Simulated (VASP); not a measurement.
Computed with PBEsol GGA, VASP's PBE PAW potentials (set 64) (plane waves; VASP).

The input files of a VASP run:

### POSCAR
```
ZnSiP2
1
   -2.5443122099     2.5443122099     4.9618499300
    2.5443122099    -2.5443122099     4.9618499300
    2.5443122099     2.5443122099    -4.9618499300
Zn Si P
2 2 4
Direct
  0.0000000000   0.0000000000   0.0000000000
  0.7500000000   0.2500000000   0.5000000000
  0.5000000000   0.5000000000   0.0000000000
  0.2500000000   0.7500000000   0.5000000000
  0.8750000000   0.8644180809   0.4894180809
  0.1355819191   0.6250000000   0.0105819191
  0.3750000000   0.3855819191   0.5105819191
  0.6144180809   0.1250000000   0.9894180809
```

### INCAR
```
! general
SYSTEM =ZnSiP2
PREC   =Accurate
ENCUT  =500
LREAL  =F   ! projection in real space or not
LASPH  =T   ! aspherical one-centre terms

! electronic loop
EDIFF  =1E-6   ! SCF stop (eV)
NELM   =100   ! most electronic steps
ALGO   =Normal   ! blocked Davidson
LMAXMIX=4   ! l cut-off of mixed one-centre charges

! smearing
ISMEAR =0   ! Gaussian
SIGMA  =0.05

! functional
GGA    =PS

! ions
IBRION =2   ! conjugate gradients
NSW    =40   ! most ionic steps
ISIF   =3   ! ions, shape and volume
EDIFFG =-0.02
PSTRESS=300   ! kbar

! output
LWAVE  =F
LCHARG =F
```

KPOINTS:
```
Automatic
0
G
 6 6 6
0 0 0
```

POTCAR, in this order: Zn Si P (PBE.64 set). Program: vasp_std.

Energy and stress use the plane-wave basis of the starting cell.

Problem. Estimate the energy per atom (σ→0), volume per atom, band gap (on the k-mesh).

Solution. 
```
Property                          Result
------------------------  --------------
energy per atom (σ→0)     -4.757 eV/atom
band gap (on the k-mesh)         0.60 eV
volume per atom            15.24 Å³/atom
```

OSZICAR:
```
...
       N       E                     dE             d eps       ncg     rms          rms(c)
DAV:   1    -0.380545475459E+02    0.36166E-01   -0.15371E-02  2380   0.228E+00    0.240E-01
DAV:   2    -0.380536213995E+02    0.92615E-03   -0.51160E-03  2330   0.190E+00    0.936E-02
DAV:   3    -0.380535180620E+02    0.10334E-03   -0.18505E-04  2409   0.221E-01    0.521E-02
DAV:   4    -0.380534765980E+02    0.41464E-04   -0.11170E-04  2000   0.502E-02    0.118E-02
DAV:   5    -0.380534750660E+02    0.15320E-05   -0.73938E-06  2476   0.455E-02    0.966E-03
DAV:   6    -0.380534748707E+02    0.19530E-06   -0.21292E-06  1240   0.112E-02
   9 F= -.15223586E+02 E0= -.15223586E+02  d E =-.838583E-04
```

The compound is ZnSiP2 in the chalcopyrite structure. This run relaxes it under an external pressure of 30 GPa. Symmetry was kept, so distortions that lower it aren't found.
